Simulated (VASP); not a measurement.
# Li2GeS3 in VASP: further runs

Li2GeS3 is run at these levels: PBE+D3(BJ); tasks: single point.

All numbers are computed with VASP 6.6.1; they aren't measurements. Logs are shortened: lines on timing, memory, paths and dates and some standing lists are left out, and cuts for length are marked.

**1. The cell of the first run**

The cell holds a disordered packing, 24 atoms: a = 8.162 Å, b = 8.112 Å, c = 8.237 Å, α = 91.18°, β = 95.36°, γ = 86.30°.

**2. Single point, PBE+D3(BJ)**

File INCAR:

```
  PREC = Accurate
  ENCUT = 520
  EDIFF = 1E-6
  ISMEAR = -1
  SIGMA = 0.1551
  LREAL = Auto
  LASPH = T
  NELM = 100
  ALGO = Normal
  ISIF = 2
  LWAVE = F
  LCHARG = F
  GGA = PE
  IVDW = 12
  NBANDS = 94
  ISYM = 0
```

File KPOINTS:

```
Automatic mesh
0
Gamma
  1 1 1
  0.25 0.25 0.25
```

File POSCAR:

```
Li2GeS3
1.0
    8.1492130000      0.2608840000     -0.3825630000
    0.2608840000      8.1074400000     -0.0781450000
   -0.3825630000     -0.0781450000      8.2274370000
Ge S Li
4 12 8
Direct
    0.4522253687      0.4358619627      0.4696279202
    0.2046988419      0.3077899851      0.2156950520
    0.8978404292      0.3914341772      0.2877638749
    0.4643754589      0.3543905122      0.8580451865
    0.6148131188      0.4000878068      0.1534428781
    0.0914449237      0.2998371642      0.5705462369
    0.9765457619      0.6791985178      0.2365269092
    0.7254518309      0.9674318878      0.7344776987
    0.1611433355      0.3320211907      0.9483728984
    0.4529152400      0.0974020511      0.7760013351
    0.2762926941      0.6379285765      0.3077228413
    0.6961335307      0.3001287620      0.5727689551
    1.0583990427      0.0729671570      0.4546576694
    0.8540586551      0.8345096687      0.9320533235
    0.7165806306      0.9589522644      0.2889419342
    0.4972100292      0.6575408628      0.6892729402
    0.5226142806      0.7911384875      0.1015870926
    0.7087573404      0.6947526181      0.4899176715
    0.1240019510      0.6336022466      0.0436921493
   -0.0460146591      0.0925925148      0.1615045045
    0.6166180984      0.0565653802      0.0393143784
    0.4578049397      1.0295105421      0.4350493759
    0.7624889817      0.5532967020      0.9679696658
    0.1449530067      0.9739795090      0.6829400560
```

Potentials or basis: VASP PAW PBE potentials, release 64 (Ge_d, S, Li_sv).

Started as:

```console
cat potpaw_PBE.64/Ge_d/POTCAR potpaw_PBE.64/S/POTCAR potpaw_PBE.64/Li_sv/POTCAR > POTCAR
mpirun -np 1 vasp_std > vasp.out
```

OUTCAR:

```text
PREC = Accurate
   ENCUT = 520
   EDIFF = 1E-6
   ISMEAR = -1
   LREAL = Auto
   LASPH = T
   NELM = 100
   ISIF = 2
   GGA = PE
   IVDW = 12
   ISYM = 0
 IVDW          = 12

 ion  position               nearest neighbor table
   1  0.452  0.436  0.470-  12 2.31  11 2.44  16 2.54
   2  0.205  0.308  0.216-   9 2.21   3 2.67  11 2.85
   3  0.898  0.391  0.288-   5 2.46   7 2.51  20 2.65   2 2.67   6 2.78
   4  0.464  0.354  0.858-  10 2.18   5 2.65   9 2.67
   5  0.615  0.400  0.153-  23 2.44   3 2.46   4 2.65
   6  0.091  0.300  0.571-  13 2.08   3 2.78
   7  0.977  0.679  0.237-  19 2.09  11 2.46   3 2.51
   8  0.725  0.967  0.734-  14 2.13  10 2.45
   9  0.161  0.332  0.948-   2 2.21  19 2.56   4 2.67
  10  0.453  0.097  0.776-   4 2.18   8 2.45  21 2.46
  11  0.276  0.638  0.308-  19 2.40   1 2.44   7 2.46   2 2.85
  12  0.696  0.300  0.573-   1 2.31
  13  0.058  0.073  0.455-   6 2.08  24 2.10  20 2.49
  14  0.854  0.835  0.932-   8 2.13  23 2.48
  15  0.717  0.959  0.289-  21 2.28  17 2.54  22 2.56  20 2.59
  16  0.497  0.658  0.689-  18 2.53   1 2.54
  17  0.523  0.791  0.102-  21 2.41  15 2.54
  18  0.709  0.695  0.490-  16 2.53
  19  0.124  0.634  0.044-   7 2.09  11 2.40   9 2.56
  20  0.954  0.093  0.162-  13 2.49  15 2.59   3 2.65
  21  0.617  0.057  0.039-  15 2.28  17 2.41  10 2.46
  22  0.458  0.030  0.435-  15 2.56
  23  0.762  0.553  0.968-   5 2.44  14 2.48
  24  0.145  0.974  0.683-  13 2.10

IMPORTANT INFORMATION: All symmetrisations will be switched off!
NOSYMM: (Re-)initialisation of all symmetry stuff for point group C_1.

----------------------------------------------------------------------------------------

                                     Primitive cell

  volume of cell :     541.7999

  direct lattice vectors                    reciprocal lattice vectors
     8.149213000  0.260884000 -0.382563000     0.123103270 -0.003906444  0.005687006
     0.260884000  8.107440000 -0.078145000    -0.003906444  0.123478753  0.000991170
    -0.382563000 -0.078145000  8.227437000     0.005687006  0.000991170  0.121818386

  length of vectors
     8.162357958  8.112012725  8.236697195     0.123296461  0.123544507  0.121955088

  position of ions in fractional coordinates (direct lattice)
     0.452225369  0.435861963  0.469627920
     0.204698842  0.307789985  0.215695052
     0.897840429  0.391434177  0.287763875
     0.464375459  0.354390512  0.858045187
     0.614813119  0.400087807  0.153442878
     0.091444924  0.299837164  0.570546237
[... 16 lines left out ...]
     0.762488982  0.553296702  0.967969666
     0.144953007  0.973979509  0.682940056

  ion indices of the primitive-cell ions
   primitive index   ion index
                 1           1
                 2           2
                 3           3
                 4           4
                 5           5
                 6           6
[... 16 lines left out ...]
                23          23
                24          24

----------------------------------------------------------------------------------------

 KPOINTS: Automatic mesh

Automatic generation of k-mesh.
 Grid dimensions read from file:
 generate k-points for:    1    1    1

 Generating k-lattice:

  Cartesian coordinates                     Fractional coordinates (reciprocal lattice)
     0.123103270 -0.003906444  0.005687006     1.000000000  0.000000000 -0.000000000
    -0.003906444  0.123478753  0.000991170     0.000000000  1.000000000 -0.000000000
     0.005687006  0.000991170  0.121818386    -0.000000000 -0.000000000  1.000000000

  Length of vectors
     0.123296461  0.123544507  0.121955088

  Shift w.r.t. Gamma in fractional coordinates (k-lattice)
     0.250000000  0.250000000  0.250000000

 Subroutine IBZKPT returns following result:
 ===========================================

 Found      1 irreducible k-points:

 Following reciprocal coordinates:
            Coordinates               Weight
  0.250000  0.250000  0.250000      2.000000
   k-points           NKPTS =      1   k-points in BZ     NKDIM =      1   number of bands    NBANDS=     94
   number of dos      NEDOS =    301   number of ions     NIONS =     24
   total plane-waves  NPLWV = 245760
   dimension x,y,z NGX =    64 NGY =   60 NGZ =   64
   dimension x,y,z NGXF=   128 NGYF=  120 NGZF=  128
   ions per type =               4  12   8
   NGX,Y,Z   is equivalent  to a cutoff of  13.04, 12.30, 12.92 a.u.
   NGXF,Y,Z  is equivalent  to a cutoff of  26.07, 24.59, 25.83 a.u.
 SYSTEM =  unknown system
   PREC   = accura    normal or accurate (medium, high low for compatibility)
   ISTART =      0    job   : 0-new  1-cont  2-samecut
   ICHARG =      2    charge: 1-file 2-atom 10-const
   ISPIN  =      1    spin polarized calculation?
   LNONCOLLINEAR =      F non collinear calculations
   LSORBIT =      F    spin-orbit coupling
   LASPH  =      T    aspherical Exc in radial PAW
   ENCUT  =  520.0 eV  38.22 Ry    6.18 a.u.  15.18 15.08 15.31*2*pi/ulx,y,z
   NELM   =    100;   NELMIN=  2; NELMDL= -5     # of ELM steps
   EDIFF  = 0.1E-05   stopping-criterion for ELM
   LREAL  =      T    real-space projection
   EDIFFG = 0.1E-04   stopping-criterion for IOM
   NSW    =      0    number of steps for IOM
   IBRION =     -1    ionic relax: 0-MD 1-quasi-New 2-CG
   NFREE  =      0    steps in history (QN), initial steepest desc. (CG)
   ISIF   =      2    stress and relaxation
   ISYM   =      0    0-nonsym 1-usesym 2-fastsym
   POTIM  = 0.5000    time-step for ionic-motion
   TEBEG  =    0.0;   TEEND  =   0.0 temperature during run
   PSTRESS=    0.0 pullay stress
   NELECT =     152.0000    total number of electrons
   NUPDOWN=      -1.0000    fix difference up-down
   EMIN   =  10.00;   EMAX   =-10.00  energy-range for DOS
   EFERMI =   0.00;   METHOD = LEGACY
   ISMEAR =    -1;   SIGMA  =   0.16  broadening in eV -4-tet -1-fermi 0-gaus
   EFERMI_NEDOS =   21; number of points for ismear=-14 and -15
   IALGO  =     38    algorithm
   IMIX   =      4    mixing-type and parameters
     AMIX     =   0.40;   BMIX     =  1.00
     AMIX_MAG =   1.60;   BMIX_MAG =  1.00
  volume/ion in A,a.u.               =      22.57       152.34
  Fermi-wavevector in a.u.,A,eV,Ry     =   1.071708  2.025234 15.627074  1.148558
  Thomas-Fermi vector in A             =   2.207456
   LORBIT       =      0    0 simple, 1 ext, 2 COOP (PROOUT), +10 PAW based schemes
   GGA     = PE    functional components
   LHFCALC =     F    Hartree Fock is set to
   AEXX    =    0.0000 exact exchange contribution
   IVDW    =    12    specifies the selected vdW correction
   LEPSILON=     F    determine dielectric tensor
   LRPA    =     F    only Hartree local field effects (RPA)
 non-spin polarized calculation
  energy-cutoff  :      520.00
  volume of cell :      541.80
 maximum number of plane-waves:     14581
 NGX is ok and might be reduce to    60
   NGX = 31   NGY = 31   NGZ = 31

 number of electron     151.9999980 magnetization

 Free energy of the ion-electron system (eV)
  ---------------------------------------------------
  ext. energy  EPLUGINS =         0.00000000
  ---------------------------------------------------
  free energy    TOTEN  =       -89.55142083 eV

  energy without entropy =      -88.93827111  energy(sigma->0) =      -89.24484597

 E-fermi :   2.6256     XC(G=0):  -8.1673

 val. band max:        2.4776455296   @ k =   0.2500   0.2500   0.2500
 cond. band min:       2.7331763732   @ k =   0.2500   0.2500   0.2500
 fundamental gap:      0.2555308436
 Fermi energy:         2.6256495390

 k-point     1 :       0.2500    0.2500    0.2500
  band No.  band energies     occupation
      1     -44.7589      2.00000
      2     -44.3201      2.00000
      3     -44.2019      2.00000
      4     -44.0389      2.00000
      5     -44.0202      2.00000
      6     -43.8733      2.00000
[... 80 lines left out ...]
     87       5.4480      0.00000
     88       5.6932      0.00000
 [bands above 88 left out]

------------------------ aborting loop because EDIFF is reached ----------------------------------------

 Edisp (eV)   -5.29285

 E8    (eV) :    -2.0718

  FORCE on cell =-STRESS in cart. coord.  units (eV):
  Direction    XX          YY          ZZ          XY          YZ          ZX
  --------------------------------------------------------------------------------------
  -------------------------------------------------------------------------------------
  Total      -8.42990    -6.46177    -2.98244    -5.22356    -0.43669    -0.13100
  in kB     -24.92838   -19.10834    -8.81947   -15.44678    -1.29136    -0.38740
  external pressure =      -17.62 kB  Pullay stress =        0.00 kB

 VOLUME and BASIS-vectors are now :
 -----------------------------------------------------------------------------
  energy-cutoff  :      520.00
  volume of cell :      541.80
      direct lattice vectors                 reciprocal lattice vectors
     8.149213000  0.260884000 -0.382563000     0.123103270 -0.003906444  0.005687006
     0.260884000  8.107440000 -0.078145000    -0.003906444  0.123478753  0.000991170
    -0.382563000 -0.078145000  8.227437000     0.005687006  0.000991170  0.121818386

 POSITION                                       TOTAL-FORCE (eV/Angst)
 -----------------------------------------------------------------------------------
      3.61933      3.61500      3.65677         0.474780      0.205544      0.939832
      1.66591      2.53194      1.67226         0.525323      0.275943      0.736513
      7.30872      3.38527      1.99349         0.131720      0.445567      0.953204
      3.54849      2.92730      6.85417        -0.422766      2.129449      0.195733
      5.05592      3.39209      0.99597         0.440504      0.136094     -1.086641
      0.60516      2.41018      4.63572         0.103693     -0.225729     -0.855294
[... 16 lines left out ...]
      5.98772      4.60910      7.62897         0.015225      0.098686     -0.368073
      1.17408      7.88093      5.48728         0.486785     -0.273728      1.096954
 -----------------------------------------------------------------------------------
    total drift:                                0.005496     -0.001047      0.000594

  FREE ENERGIE OF THE ION-ELECTRON SYSTEM (eV)
  ---------------------------------------------------
  free  energy   TOTEN  =       -94.8442702399 eV

  energy  without entropy=      -94.2311205202  energy(sigma->0) =      -94.53769538
```

Run time: 74 s. Hardware: 1 thread of Intel Xeon 6975P-C (Granite Rapids), shared host; peak memory 0.52 GiB.

Results:

```
Free energy                : -94.8443 eV
Largest force              : 2.225 eV/Å
Dispersion energy per atom : -0.221 eV
```

Forces on the atoms (eV/Å):
```
Ge   0.475  0.206  0.940
Ge   0.525  0.276  0.737
Ge   0.132  0.446  0.953
Ge  -0.423  2.129  0.196
S    0.441  0.136 -1.087
S    0.104 -0.226 -0.855
S   -1.107 -0.257  1.674
S    0.540 -0.133 -0.044
S   -0.111  0.220 -0.185
S   -0.162 -2.213 -0.162
S   -0.308 -0.081 -0.477
S   -0.169  0.525 -0.315
S    0.571  0.651 -0.752
S   -0.277  0.526 -0.525
S   -1.560 -0.629 -0.126
S   -0.344 -0.700 -0.053
Li   0.106 -0.661  0.522
Li   0.038  0.367  0.075
Li   0.710 -0.514 -1.227
Li  -0.367 -0.767  0.018
Li   0.405  0.712 -0.106
Li   0.282  0.160  0.072
Li   0.015  0.099 -0.368
Li   0.487 -0.274  1.097
```

Caveat: the k points lie up to 0.78 Å⁻¹ apart; the cutoff is under 1.25 times the usual one of these potentials, so pressure, stress and relaxed cells hold a basis-set (Pulay) error; the atoms stand as in a frame of molecular dynamics.

[end of part 1 of 2]
